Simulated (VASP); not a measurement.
Here is the system:

```
FeAs
1.0
    0.00000     2.71080     2.71080
    2.71080     0.00000     2.71080
    2.71080     2.71080     0.00000
Fe As
1 1
Direct
  0.00000   0.00000   0.00000
  0.50000   0.50000   0.50000
```
Starting moments (μB, in the order of the record's atoms Fe As): 4.0 0.0.

Calculation: PBE GGA, VASP's PBE PAW potentials (set 64) (plane waves; VASP). Settings: 400 eV cut-off, 11×11×11 Γ-centred mesh, first-order Methfessel-Paxton smearing of 0.10 eV, potentials Fe As.

Energy and stress use the plane-wave basis of the starting cell.

Problem. The ions, cell shape and volume are relaxed. Give the cell that the relaxation ends in.

Solution. 
```
FeAs
1.0
    0.00000     2.49303     2.49303
    2.49303     0.00000     2.49303
    2.49303     2.49303     0.00000
Fe As
1 1
Direct
  0.00000   0.00000   0.00000
  0.50000   0.50000   0.50000
```
Space group Fm-3m (225), at a tolerance of 0.03 Å. The cell ends with 2.45 μB, on the sites 2.44 -0.02 μB.

Problem. How do energy and volume change from the first to the last step?

Solution. The energy (σ→0) changes by -240.3 meV/atom and the volume by -22.2 %, in 3 ionic steps.

| step | E(σ→0) (eV) | max force (eV/Å) | pressure (GPa) | volume (Å³) |
|---|---|---|---|---|
| 1 | -12.0024 | 0.000 | -14.40 | 39.84 |
| 2 | -12.4787 | 0.000 | 1.95 | 30.38 |
| 3 | -12.4829 | 0.000 | 0.05 | 30.99 |

The structure was generated: FeAs was put into the rock salt type (Fm-3m), which need not be its known phase. This run relaxes it. Symmetry was kept, so distortions that lower it aren't found.
